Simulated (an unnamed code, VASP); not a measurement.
# Cross-check of Al2O3 (amorphous alumina) between VASP and the unnamed code, part 3 of 4

One calculation is typed for both programs; each brings its own data sets. How far apart do they land? The structure shown is the start of the unnamed-code relaxation below; VASP solves that cell, so the two are compared at the walk's first step.

VASP 6.6.1 and the unnamed code.

So far. Step 3 (VASP: single point, PBE, start cell, pair 1): The run ends at a pressure of 6.39 GPa, with forces up to 3.9 eV/Å.

## Step 5: unnamed code: relaxation, PBE

Level of this step: the unnamed code beside VASP: Kohn-Sham DFT, plane waves, PBE (unnamed code).

The two programs are compared at the cell with which this relaxation starts, whose forces are those of its first step. This pair takes another cell of the material, with 75 atoms against 25 for the pair before.

The structure compared here is the start of the unnamed-code relaxation; VASP solves that cell, so the two are compared at the walk's first step.

input.yaml

```yaml
crystal:
  lattice:
    - [9.4078, 0.0, 0.0]
    - [0.0, 9.4078, 0.0]
    - [0.0, 0.0, 9.4078]
  atoms:
    - { symbol: Al, position: [0.84603, 0.92866, 0.07253] }
    - { symbol: Al, position: [0.84721, 0.93112, 0.57842] }
    - { symbol: Al, position: [0.08117, 0.59994, 0.98159] }
    - { symbol: Al, position: [0.36202, 0.52759, 0.27318] }
    - { symbol: Al, position: [0.13609, 0.86699, 0.26462] }
    - { symbol: Al, position: [0.60294, 0.53704, 0.01265] }
    - { symbol: Al, position: [0.89663, 0.38591, 0.05732] }
    - { symbol: Al, position: [0.57977, 0.91616, 0.81636] }
    - { symbol: Al, position: [0.15039, 0.25102, 0.28457] }
    - { symbol: Al, position: [0.36669, 0.60547, 0.76991] }
    - { symbol: Al, position: [0.15668, 0.07326, 0.00598] }
    - { symbol: Al, position: [0.63477, 0.13767, 0.50735] }
    - { symbol: Al, position: [0.18651, 0.72958, 0.48322] }
    - { symbol: Al, position: [0.42886, 0.92066, 0.4909] }
    - { symbol: Al, position: [0.89044, 0.16805, 0.8018] }
    - { symbol: Al, position: [0.34748, 0.77857, 0.0174] }
    - { symbol: Al, position: [0.38421, 0.38541, 0.53275] }
    - { symbol: Al, position: [0.67054, 0.41538, 0.32021] }
    - { symbol: Al, position: [0.63047, 0.67559, 0.52667] }
    - { symbol: Al, position: [0.41774, 0.07645, 0.22446] }
    - { symbol: Al, position: [0.15081, 0.3555, 0.79675] }
    - { symbol: Al, position: [0.649, 0.16833, 0.0112] }
    - { symbol: Al, position: [0.41894, 0.13349, 0.73214] }
    - { symbol: Al, position: [0.12323, 0.87314, 0.77421] }
    - { symbol: Al, position: [0.88164, 0.67767, 0.26891] }
    - { symbol: Al, position: [0.86517, 0.1322, 0.30345] }
    - { symbol: Al, position: [0.81383, 0.72512, 0.82532] }
    - { symbol: Al, position: [0.12449, 0.11303, 0.56295] }
    - { symbol: Al, position: [0.57793, 0.78768, 0.22969] }
    - { symbol: Al, position: [0.37034, 0.31976, 0.02923] }
    - { symbol: O, position: [0.48047, 0.76154, 0.87751] }
    - { symbol: O, position: [0.003, 0.07283, 0.92657] }
    - { symbol: O, position: [0.23342, 0.10636, 0.18509] }
    - { symbol: O, position: [0.74714, 0.59856, 0.39323] }
    - { symbol: O, position: [0.49554, 0.63301, 0.15154] }
    - { symbol: O, position: [0.24757, 0.27111, 0.4603] }
    - { symbol: O, position: [0.49811, 0.59295, 0.63572] }
    - { symbol: O, position: [0.77686, 0.09155, 0.67272] }
    - { symbol: O, position: [0.01513, 0.94938, 0.64213] }
    - { symbol: O, position: [0.51538, 0.93692, 0.65039] }
    - { symbol: O, position: [0.4836, 0.06551, 0.39343] }
    - { symbol: O, position: [0.7871, 0.25949, 0.9216] }
    - { symbol: O, position: [0.22038, 0.74063, 0.17161] }
    - { symbol: O, position: [0.50733, 0.24033, 0.60525] }
    - { symbol: O, position: [0.04084, 0.42573, 0.92661] }
    - { symbol: O, position: [0.95075, 0.56963, 0.12564] }
    - { symbol: O, position: [0.49603, 0.43575, 0.36867] }
    - { symbol: O, position: [0.74004, 0.58728, 0.90483] }
    - { symbol: O, position: [0.27842, 0.39688, 0.18099] }
    - { symbol: O, position: [0.02779, 0.11462, 0.39755] }
    - { symbol: O, position: [0.0389, 0.23848, 0.7011] }
    - { symbol: O, position: [0.47261, 0.43035, 0.94062] }
    - { symbol: O, position: [0.76257, 0.08311, 0.1292] }
    - { symbol: O, position: [0.98036, 0.28431, 0.19193] }
    - { symbol: O, position: [0.73121, 0.25407, 0.39479] }
    - { symbol: O, position: [0.5328, 0.09157, 0.87447] }
    - { symbol: O, position: [0.2546, 0.60939, 0.92333] }
    - { symbol: O, position: [0.46112, 0.90692, 0.13975] }
    - { symbol: O, position: [0.28597, 0.43388, 0.70308] }
    - { symbol: O, position: [0.53392, 0.78941, 0.40919] }
    - { symbol: O, position: [0.26798, 0.57881, 0.42843] }
    - { symbol: O, position: [0.25554, 0.89632, 0.40986] }
    - { symbol: O, position: [0.26924, 0.06344, 0.66485] }
    - { symbol: O, position: [0.99756, 0.92427, 0.158] }
    - { symbol: O, position: [0.02481, 0.7589, 0.38188] }
    - { symbol: O, position: [0.75214, 0.89334, 0.90382] }
    - { symbol: O, position: [0.7802, 0.99834, 0.41985] }
    - { symbol: O, position: [0.49516, 0.20465, 0.11657] }
    - { symbol: O, position: [0.71054, 0.42499, 0.14522] }
    - { symbol: O, position: [0.76996, 0.77089, 0.64709] }
    - { symbol: O, position: [0.22165, 0.7511, 0.66719] }
    - { symbol: O, position: [0.75643, 0.7878, 0.17667] }
    - { symbol: O, position: [0.23198, 0.91503, 0.93299] }
    - { symbol: O, position: [0.99741, 0.73325, 0.86426] }
    - { symbol: O, position: [0.25023, 0.22715, 0.91996] }
kpoints:
  mp_grid: { grid: [1, 1, 1] }
hamiltonian:
  xc: pbe
scf:
  occupations: { method: fixed }
output:
  forces: true
  stress: true
relax:
  f_tol: 0.04
  max_steps: 90
  cell: { stress_tol: 0.1, fix: [alpha, beta, gamma] }
```

Launch:

```sh
dft run input.yaml --threads 8 --pin off --max-ram 15360MiB --backend cpu --events-out ev --progress --plain --runs-dir out
```

Numbers of over 12 decimals in the logs are rounded to 6 here.

What it wrote:

```text
[...]
Crystal: 75 atoms, lattice volume = 832.653 Å³
Basis set: ecut = 420 eV, 16279 PW (Γ), exchange–correlation on 128×128×128 points (8 copies of the dense FFT grid, shifted against one another)
Bands: 255, of which v1, the nominal top of the filled ones, is band 180 counted from 1 (179 counted from 0)
Symmetry: 1 space group operations
[...]
k-points: 1
[...]
- { symbol: O, position: [0.240973, 0.086445, 0.200188] }
    - { symbol: O, position: [0.756234, 0.573591, 0.383790] }
    - { symbol: O, position: [0.502350, 0.631867, 0.149618] }
    - { symbol: O, position: [0.233460, 0.271275, 0.461282] }
    - { symbol: O, position: [0.501808, 0.568537, 0.633188] }
    - { symbol: O, position: [0.765829, 0.083610, 0.652711] }
[...]
- { symbol: O, position: [0.776451, 0.787674, 0.172007] }
    - { symbol: O, position: [0.243135, 0.916955, 0.945045] }
    - { symbol: O, position: [1.002794, 0.750723, 0.868041] }
    - { symbol: O, position: [0.224123, 0.229933, 0.945111] }
[key lines of the parts left out:]
P = ⅓ Tr σ = -0.0102 GPa (-0.102 kbar)
```

It took 4.9 min on 8 threads of Intel Xeon at 2.10GHz (Emerald Rapids), shared host; peak memory 0.9 GiB.

## Step 6: VASP: single point, PBE, start cell, pair 2

The same cell, functional and mesh now go to VASP, with its own data sets.

INCAR

```
SYSTEM = Al2O3
PREC = Accurate
ENCUT = 520
EDIFF = 1E-06
NELM = 120
ISMEAR = 0
SIGMA = 0.01
LREAL = Auto
ALGO = Normal
GGA = PE
NBANDS = 232
LORBIT = 11
LWAVE = .FALSE.
LCHARG = .FALSE.
ISIF = 2
LASPH = .TRUE.
GGA_COMPAT = .FALSE.
EFERMI = MIDGAP
NCORE = 2
```

POSCAR

```
Al2O3
1.0
    9.4078000000      0.0000000000      0.0000000000
    0.0000000000      9.4078000000      0.0000000000
    0.0000000000      0.0000000000      9.4078000000
Al O
30 45
Direct
    0.8460320160      0.9286549459      0.0725249261
    0.8472118880      0.9311209847      0.5784242862
    0.0811666915      0.5999383490      0.9815897447
    0.3620187504      0.5275941240      0.2731775761
    0.1360892026      0.8669933459      0.2646208465
    0.6029358617      0.5370437297      0.0126490784
    0.8966283297      0.3859138162      0.0573247731
    0.5797742299      0.9161546802      0.8163651438
    0.1503858500      0.2510151151      0.2845723761
    0.3666850911      0.6054656774      0.7699143264
    0.1566785008      0.0732583601      0.0059843959
    0.6347711473      0.1376729947      0.5073449691
    0.1865048152      0.7295754587      0.4832160548
    0.4288569060      0.9206615787      0.4909011671
    0.8904419737      0.1680520419      0.8018027594
    0.3474776249      0.7785667212      0.0174004549
    0.3842130998      0.3854142307      0.5327494207
    0.6705393397      0.4153787283      0.3202130147
    0.6304662089      0.6755883416      0.5266693595
    0.4177384723      0.0764472034      0.2244626799
    0.1508110291      0.3555028806      0.7967537575
    0.6490040179      0.1683284083      0.0112034695
    0.4189396033      0.1334849805      0.7321371628
    0.1232275346      0.8731371840      0.7742086354
    0.8816407662      0.6776717192      0.2689151555
    0.8651650758      0.1321988138      0.3034503285
    0.8138353281      0.7251217075      0.8253151640
    0.1244924424      0.1130338655      0.5629477667
    0.5779247008      0.7876761836      0.2296923829
    0.3703416314      0.3197559472      0.0292310636
    0.4804736495      0.7615382980      0.8775058994
    0.0029975127      0.0728331810      0.9265715683
    0.2334233296      0.1063585535      0.1850910946
    0.7471353558      0.5985565169      0.3932268968
    0.4955356194      0.6330066541      0.1515444631
    0.2475711644      0.2711048279      0.4602989009
    0.4981079530      0.5929547822      0.6357171709
    0.7768553753      0.0915516911      0.6727183826
    0.0151257467      0.9493824273      0.6421267459
    0.5153808542      0.9369246795      0.6503858500
    0.4835987160      0.0655094709      0.3934288569
    0.7871021918      0.2594868088      0.9215969727
    0.2203809605      0.7406301154      0.1716129169
    0.5073343396      0.2403324901      0.6052530879
    0.0408384532      0.4257318395      0.9266140862
    0.9507536300      0.5696337082      0.1256404260
    0.4960352048      0.4357448075      0.3686728034
    0.7400348647      0.5872786411      0.9048342864
    0.2784179085      0.3968834371      0.1809881162
    0.0277854546      0.1146176577      0.3975530942
    0.0389038883      0.2384829609      0.7010990880
    0.4726078361      0.4303450328      0.9406237377
    0.7625693573      0.0831118859      0.1292013010
    0.9803567253      0.2843066392      0.1919258488
    0.7312123982      0.2540657752      0.3947894300
    0.5328025681      0.0915729501      0.8744658687
    0.2545972491      0.6093879547      0.9233295776
    0.4611173707      0.9069176641      0.1397457429
    0.2859648377      0.4338846489      0.7030761708
    0.5339186632      0.7894087885      0.4091923723
    0.2679797615      0.5788069474      0.4284317269
    0.2555432726      0.8963200748      0.4098620294
    0.2692446693      0.0634367227      0.6648525691
    0.9975552201      0.9242649716      0.1579965560
    0.0248092009      0.7589021875      0.3818852442
    0.7521418397      0.8933438211      0.9038244861
    0.7802036608      0.9983418015      0.4198537384
    0.4951635877      0.2046493335      0.1165734816
    0.7105380642      0.4249877761      0.1452199239
    0.7699568443      0.7708922384      0.6470907120
    0.2216458683      0.7511001509      0.6671910542
    0.7564255192      0.7878037373      0.1766725483
    0.2319777206      0.9150279555      0.9329917728
    0.9974064074      0.7332532579      0.8642615702
    0.2502285338      0.2271519378      0.9199600332
```

KPOINTS

```
Automatic mesh
0
Gamma
1 1 1
0 0 0
```

PAW data sets: Al and O (PBE family, release 64).

Launch:

```sh
mpirun -np 8 vasp_gam
```

What it wrote:

```text
[banner, memory and clock lines left out]
running    8 mpi-ranks, on    1 nodes
[...]
LDA part: xc-table for (Slater+PW92), standard interpolation
 POSCAR, INCAR and KPOINTS ok, starting setup
[...]
entering main loop
       N       E                     dE             d eps       ncg     rms          rms(c)
DAV:   1     0.329047407770E+04    0.32905E+04   -0.20932E+05   464   0.153E+03
DAV:   2    -0.301197046821E+03   -0.35917E+04   -0.34629E+04   592   0.363E+02
DAV:   3    -0.620125517360E+03   -0.31893E+03   -0.31662E+03   544   0.115E+02
DAV:   4    -0.626712600063E+03   -0.65871E+01   -0.65617E+01   552   0.181E+01
[...]
DAV:  16    -0.546479486534E+03    0.71335E-05   -0.41580E-05   576   0.216E-02    0.102E-02
DAV:  17    -0.546479487739E+03   -0.12042E-05   -0.29310E-05   520   0.146E-02    0.715E-03
DAV:  18    -0.546479487441E+03    0.29761E-06   -0.43488E-06   464   0.637E-03
   1 F= -.54647949E+03 E0= -.54647949E+03  d E =0.000000E+00
```

From OUTCAR (step 6):

```text
  Total        6.3810050     12.5059802      5.6622557    -11.5978720     -3.1150520      2.3132147
  in kB       12.2782208     24.0637934     10.8952156    -22.3164271     -5.9939298      4.4510482
  external PRESSURE =      15.7457433 kB  Pullay stress =       0.0000000 kB

 POSITION                                       TOTAL-FORCE (eV/Angst)
 -----------------------------------------------------------------------------------
      7.95930      8.73660      0.68230        -1.816884     -0.257077     -2.104547
      7.97040      8.75980      5.44170        -1.001502      1.393016     -0.077225
      0.76360      5.64410      9.23460        -0.860460      1.572810      1.141076
      3.40580      4.96350      2.57000        -0.290652      2.570531      0.096860
      1.28030      8.15650      2.48950        -1.246002      1.269409     -0.218573
      5.67230      5.05240      0.11900         0.437981     -0.202007      0.674320
      8.43530      3.63060      0.53930        -0.935137      0.757441     -0.191835
      5.45440      8.61900      7.68020         0.730950     -1.361719      2.098279
      1.41480      2.36150      2.67720        -0.129778      0.773280      1.198880
      3.44970      5.69610      7.24320        -0.027077      0.601330     -0.550076
      1.47400      0.68920      0.05630         2.196434     -0.206096      0.854015
      5.97180      1.29520      4.77300         1.599064     -0.774804      0.204658
      1.75460      6.86370      4.54600        -0.518567     -0.446262      1.328448
      4.03460      8.66140      4.61830        -1.953029     -0.356539     -0.017780
[...]
-----------------------------------------------------------------------------------
    total drift:                               -0.028938     -0.015643      0.013189

  FREE ENERGIE OF THE ION-ELECTRON SYSTEM (eV)
  ---------------------------------------------------
  free  energy   TOTEN  =      -546.4794874411 eV

  energy  without entropy=     -546.4794874411  energy(sigma->0) =     -546.47948744

[... 3 further parts left out ...]
[key lines of the parts left out:]
E-fermi :   5.6032
```

The run ends at a pressure of 1.57 GPa, with forces up to 4.1 eV/Å.

## Step 7: Side by side

What differs besides the data sets and the points named for the pairs above, as far as they apply: the cutoff is 420 eV in the unnamed code and 520 eV in VASP (PREC = Accurate, projectors in real space). Total energies have different zeros and are not compared.

Forces on 9 of the 75 atoms, those with the largest forces and the largest differences (eV/Å; atoms numbered as in POSCAR):

```
atom         unnamed x, y, z            VASP x, y, z
 Al1  -1.780, -0.250, -2.078  -1.817, -0.257, -2.105
 Al4    -0.299, 2.548, 0.098    -0.291, 2.571, 0.097
 Al5   -1.229, 1.209, -0.246   -1.246, 1.269, -0.219
 Al8    0.723, -1.354, 2.087    0.731, -1.362, 2.098
Al11    2.131, -0.214, 0.814    2.196, -0.206, 0.854
 O32  -3.520, -0.333, -1.831  -3.590, -0.332, -1.864
 O43   1.726, -1.645, -2.353   1.764, -1.691, -2.384
 O52    1.486, 1.205, -1.515    1.502, 1.238, -1.545
 O64     2.311, 0.545, 1.065     2.360, 0.546, 1.087
```

The forces differ by 16 meV/Å r.m.s., which is 1.7 % of the r.m.s. force of 0.957 eV/Å (both taken over all components).

## Step 8: unnamed code: relaxation, PBE

The two programs are compared at the cell with which this relaxation starts, whose forces are those of its first step.

The structure compared here is the start of the unnamed-code relaxation; VASP solves that cell, so the two are compared at the walk's first step.

input.yaml

```yaml
crystal:
  lattice:
    - [9.4078, 0.0, 0.0]
    - [0.0, 9.4078, 0.0]
    - [0.0, 0.0, 9.4078]
  atoms:
    - { symbol: Al, position: [0.09209, 0.37826, 0.45915] }
    - { symbol: Al, position: [0.33462, 0.12985, 0.13918] }
    - { symbol: Al, position: [0.46292, 0.07986, 0.72294] }
    - { symbol: Al, position: [0.26978, 0.84397, 0.66711] }
    - { symbol: Al, position: [0.03406, 0.64009, 0.58484] }
    - { symbol: Al, position: [0.56536, 0.27319, 0.94854] }
    - { symbol: Al, position: [0.3722, 0.53898, 0.62805] }
    - { symbol: Al, position: [0.02458, 0.21216, 0.16598] }
    - { symbol: Al, position: [0.60166, 0.9713, 0.43412] }
    - { symbol: Al, position: [0.842, 0.16262, 0.45085] }
    - { symbol: Al, position: [0.76896, 0.43316, 0.09673] }
    - { symbol: Al, position: [0.8713, 0.77815, 0.11972] }
    - { symbol: Al, position: [0.03644, 0.01158, 0.97767] }
    - { symbol: Al, position: [0.8919, 0.92353, 0.66735] }
    - { symbol: Al, position: [0.25345, 0.53677, 0.20371] }
    - { symbol: Al, position: [0.32404, 0.12841, 0.42605] }
    - { symbol: Al, position: [0.51625, 0.38653, 0.33858] }
    - { symbol: Al, position: [0.11402, 0.15071, 0.66276] }
    - { symbol: Al, position: [0.11302, 0.84788, 0.35731] }
    - { symbol: Al, position: [0.74515, 0.06206, 0.15549] }
    - { symbol: Al, position: [0.96192, 0.36453, 0.81597] }
    - { symbol: Al, position: [0.54502, 0.89157, 0.00471] }
    - { symbol: Al, position: [0.82406, 0.62006, 0.83368] }
    - { symbol: Al, position: [0.1332, 0.66673, 0.93949] }
    - { symbol: Al, position: [0.61246, 0.74405, 0.63451] }
    - { symbol: Al, position: [0.43019, 0.74805, 0.23591] }
    - { symbol: Al, position: [0.51583, 0.58619, 0.91907] }
    - { symbol: Al, position: [0.62417, 0.36663, 0.65493] }
    - { symbol: Al, position: [0.77673, 0.48354, 0.44355] }
    - { symbol: Al, position: [0.28073, 0.39764, 0.91632] }
    - { symbol: O, position: [0.98141, 0.02632, 0.80552] }
    - { symbol: O, position: [0.46297, 0.05676, 0.5328] }
    - { symbol: O, position: [0.00986, 0.54319, 0.83778] }
    - { symbol: O, position: [0.71642, 0.88466, 0.0796] }
    - { symbol: O, position: [0.70609, 0.89025, 0.5911] }
    - { symbol: O, position: [0.4381, 0.98396, 0.11922] }
    - { symbol: O, position: [0.91123, 0.73618, 0.69732] }
    - { symbol: O, position: [0.13236, 0.80419, 0.53354] }
    - { symbol: O, position: [0.54596, 0.23692, 0.76934] }
    - { symbol: O, position: [0.40548, 0.49136, 0.79772] }
    - { symbol: O, position: [0.93267, 0.33274, 0.04231] }
    - { symbol: O, position: [0.16289, 0.11404, 0.07873] }
    - { symbol: O, position: [0.65244, 0.68934, 0.82027] }
    - { symbol: O, position: [0.03428, 0.80925, 0.00845] }
    - { symbol: O, position: [0.52973, 0.96235, 0.83556] }
    - { symbol: O, position: [0.77155, 0.43361, 0.78734] }
    - { symbol: O, position: [0.91609, 0.0614, 0.11117] }
    - { symbol: O, position: [0.2316, 0.54168, 0.02774] }
    - { symbol: O, position: [0.66283, 0.1759, 0.04937] }
    - { symbol: O, position: [0.27025, 0.02495, 0.69912] }
    - { symbol: O, position: [0.4287, 0.52994, 0.27042] }
    - { symbol: O, position: [0.21646, 0.00632, 0.33477] }
    - { symbol: O, position: [0.1641, 0.28221, 0.83565] }
    - { symbol: O, position: [0.67805, 0.5746, 0.56569] }
    - { symbol: O, position: [0.60401, 0.43568, 0.00328] }
    - { symbol: O, position: [0.22623, 0.75244, 0.8145] }
    - { symbol: O, position: [0.95317, 0.24917, 0.34581] }
    - { symbol: O, position: [0.98807, 0.30277, 0.65001] }
    - { symbol: O, position: [0.16559, 0.40514, 0.27607] }
    - { symbol: O, position: [0.42225, 0.21922, 0.29232] }
    - { symbol: O, position: [0.94942, 0.80819, 0.28732] }
    - { symbol: O, position: [0.70052, 0.44648, 0.28265] }
    - { symbol: O, position: [0.20383, 0.22787, 0.5185] }
    - { symbol: O, position: [0.2477, 0.72019, 0.26132] }
    - { symbol: O, position: [0.71988, 0.07325, 0.34415] }
    - { symbol: O, position: [0.47369, 0.41276, 0.52696] }
    - { symbol: O, position: [0.72671, 0.29729, 0.51506] }
    - { symbol: O, position: [0.38671, 0.278, 0.01181] }
    - { symbol: O, position: [0.48405, 0.71626, 0.04885] }
    - { symbol: O, position: [0.81994, 0.61351, 0.05569] }
    - { symbol: O, position: [0.42038, 0.723, 0.62524] }
    - { symbol: O, position: [0.19991, 0.53482, 0.57441] }
    - { symbol: O, position: [0.95187, 0.03188, 0.54138] }
    - { symbol: O, position: [0.53069, 0.82968, 0.35398] }
    - { symbol: O, position: [0.95537, 0.52627, 0.46915] }
kpoints:
  mp_grid: { grid: [1, 1, 1] }
hamiltonian:
  xc: pbe
scf:
  occupations: { method: fixed }
output:
  forces: true
  stress: true
relax:
  f_tol: 0.04
  max_steps: 90
  cell: { stress_tol: 0.1, fix: [alpha, beta, gamma] }
```

Launch:

```sh
dft run input.yaml --threads 8 --pin off --max-ram 15360MiB --backend cpu --events-out ev --progress --plain --runs-dir out
```

What it wrote:

```text
[...]
Crystal: 75 atoms, lattice volume = 832.653 Å³
Basis set: ecut = 420 eV, 16279 PW (Γ), exchange–correlation on 128×128×128 points (8 copies of the dense FFT grid, shifted against one another)
Bands: 255, of which v1, the nominal top of the filled ones, is band 180 counted from 1 (179 counted from 0)
Symmetry: 1 space group operations
[...]
k-points: 1
[...]
- { symbol: O, position: [0.017507, 0.550419, 0.808102] }
    - { symbol: O, position: [0.727567, 0.894657, 0.084467] }
    - { symbol: O, position: [0.702701, 0.902033, 0.601536] }
    - { symbol: O, position: [0.451725, 0.965244, 0.156686] }
    - { symbol: O, position: [0.898901, 0.739621, 0.699326] }
    - { symbol: O, position: [0.134843, 0.793987, 0.541432] }
[...]
- { symbol: O, position: [0.187608, 0.513876, 0.566552] }
    - { symbol: O, position: [0.965836, 0.028779, 0.535242] }
    - { symbol: O, position: [0.556110, 0.797655, 0.383548] }
    - { symbol: O, position: [0.956919, 0.528919, 0.468430] }
[key lines of the parts left out:]
P = ⅓ Tr σ = -0.0006 GPa (-0.006 kbar)
```

It took 3 min on 8 threads of Intel Xeon at 2.10GHz (Emerald Rapids), shared host; peak memory 0.92 GiB.

[end of part 3 of 4]

[Lines on the potential files, build, host, timing and source positions are cut from VASP's logs without a mark.]

[Logs are printed without paths, hosts, clocks, repeated set-up lines and the standing remarks that a program may print on its own settings, such as how far it seeks lower states.]

[Hosts, paths, dates, database ids (printed as entryN), source tags and the programs' standing remarks are cut or masked in the printed files.]

[VASP runs that did not converge can be left out without a line of their own.]
